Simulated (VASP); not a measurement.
VASP runs on MgS (space group Fm-3m) share one base input (HSE06 screened hybrid, plane waves, VASP's PBE PAW potentials (set 64)) and change the settings named in each case.

**KPOINTS**
```
Automatic mesh
0
Gamma
7 7 7
0.5 0.5 0.5
```

File POSCAR:
```
MgS
1
    0.0000000000     2.6294020000     2.6294020000
    2.6294020000     0.0000000000     2.6294020000
    2.6294020000     2.6294020000     0.0000000000
Mg S
1 1
Direct
  0.0000000000   0.0000000000   0.0000000000
  0.5000000000   0.5000000000   0.5000000000
```

INCAR:
```
SYSTEM = MgS
PREC = Accurate
ENCUT = 300
EDIFF = 1E-6
NELM = 100
ALGO = Normal
LREAL = .FALSE.
LASPH = .TRUE.
ISMEAR = 0
SIGMA = 0.01
GGA = PE
HFSCREEN = 0.2
AEXX = 0.25
LHFCALC = .TRUE.
PRECFOCK = Fast
ISYM = 3
LWAVE = .FALSE.
LCHARG = .FALSE.
ISIF = 2
```

POTCAR, in this order: Mg S (PBE.64 set). Program: vasp_std.

| change | E(σ→0) (eV/atom) | pressure (GPa) |
|---|---|---|
| base run | -4.9468 | -3.20 |
| AEXX removed, HFSCREEN removed, ISYM removed, LHFCALC removed, PRECFOCK removed | -4.2490 | -1.61 |
| HFRCUT = -1, HFSCREEN removed | -5.2140 | -3.20 |
| KPOINTS 4×4×4 Γ-centred mesh shifted by (0.5, 0.5, 0.5) | -4.9468 | -3.20 |
| KPOINTS 5×5×5 Γ-centred mesh shifted by (0.5, 0.5, 0.5) | -4.9469 | -3.20 |
| KPOINTS 6×6×6 Γ-centred mesh shifted by (0.5, 0.5, 0.5) | -4.9468 | -3.20 |
| ENCUT = 270 | -4.9454 | -3.56 |
| ENCUT = 210 | -4.9451 | -5.85 |
| KPOINTS 5×5×5 Γ-centred mesh | -4.9424 | -3.13 |
| EDIFF = 1E-04 | -4.9469 | -3.23 |
 Energies of different potentials or functionals have different zeros. The pressures include Pulay stress from the finite plane-wave cutoff, which makes them more negative at low ENCUT; no row above 300 eV shows how much is left in the base run.

Left out are runs that ran out of time, are held back, or changed the cell or the kind of run, fixed moments of cells without a moment, rows past the twelfth, gaps on odd meshes, pressures of charged cells and columns that move by less than the noise.

The structure comes from a computed database's MgS entry; how it stands against other phases isn't given here. The cell was not relaxed at this level, its lattice was scaled by up to 2.5 %.
